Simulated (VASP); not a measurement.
Given:

```
CELL_PARAMETERS angstrom
      4.71765     0.00000     0.00000
      3.14510     3.51633     0.00000
      0.00000     0.00000    25.38252
ATOMIC_POSITIONS crystal
  Ir 0.34967 0.34967 0.31744
  Ir 0.65167 0.65167 0.34740
  Ir 0.95052 0.95052 0.37895
  Ir 0.24865 0.24865 0.41415
  Ir 0.54771 0.54771 0.44891
  Ir 0.84959 0.84959 0.48319
  Ir 0.15041 0.15041 0.51681
  Ir 0.45229 0.45229 0.55109
  Ir 0.75135 0.75135 0.58585
  Ir 0.04948 0.04948 0.62105
  Ir 0.34833 0.34833 0.65260
  Ir 0.65033 0.65033 0.68256
```

Calculation: r2SCAN meta-GGA, VASP's PBE PAW potentials (set 64) (plane waves; VASP 6.6.1). Run with PREC = Normal, EDIFF = 1E-5, 400 eV cut-off, 8×8×1 Γ-centred mesh, first-order Methfessel-Paxton smearing of 0.10 eV, potentials Ir.

Question: The ions are relaxed. What does this cell relax into?

Answer: 
```
CELL_PARAMETERS angstrom
      4.71765     0.00000     0.00000
      3.14510     3.51633     0.00000
      0.00000     0.00000    25.38252
ATOMIC_POSITIONS crystal
  Ir 0.35148 0.35148 0.32016
  Ir 0.65229 0.65229 0.34956
  Ir 0.95451 0.95451 0.37818
  Ir 0.24612 0.24612 0.41639
  Ir 0.54673 0.54673 0.44991
  Ir 0.85034 0.85034 0.48244
  Ir 0.14966 0.14966 0.51756
  Ir 0.45327 0.45327 0.55009
  Ir 0.75388 0.75388 0.58361
  Ir 0.04549 0.04549 0.62182
  Ir 0.34771 0.34771 0.65044
  Ir 0.64852 0.64852 0.67984
```

Question: How much energy does the relaxation gain?

Answer: The energy (σ→0) changes by -5.2 meV/atom, in 15 ionic steps.

| step | E(σ→0) (eV) | max force (eV/Å) | pressure (GPa) | volume (Å³) |
|---|---|---|---|---|
| 1 | -621.5297 | 0.462 | – | 421.07 |
| 2 | -621.5252 | 0.554 | -3.40 | 421.07 |
| 3 | -621.5380 | 0.605 | -3.39 | 421.07 |
| 4 | -621.5550 | 0.404 | -3.06 | 421.07 |
| 5 | -621.5598 | 0.319 | -2.80 | 421.07 |
| 6 | -621.5707 | 0.225 | -2.64 | 421.07 |
| 7 | -621.5786 | 0.197 | -2.32 | 421.07 |
| 8 | -621.5849 | 0.125 | -2.20 | 421.07 |
| 9 | -621.5886 | 0.118 | -2.03 | 421.07 |
| 10 | -621.5888 | 0.137 | -1.98 | 421.07 |
| 11 | -621.5908 | 0.066 | -1.84 | 421.07 |
| 12 | -621.5914 | 0.036 | -1.73 | 421.07 |
| 13 | -621.5917 | 0.032 | -1.72 | 421.07 |
| 14 | -621.5916 | 0.060 | -1.70 | 421.07 |
| 15 | -621.5917 | 0.029 | -1.71 | 421.07 |

The cell is a thin slab with vacuum, built from Ir (fcc): (210) face. Its layers are already unevenly spaced at the start, so the energy gained isn't the full relaxation energy of a bulk-cut surface. The pressure is averaged over the whole cell, vacuum included.
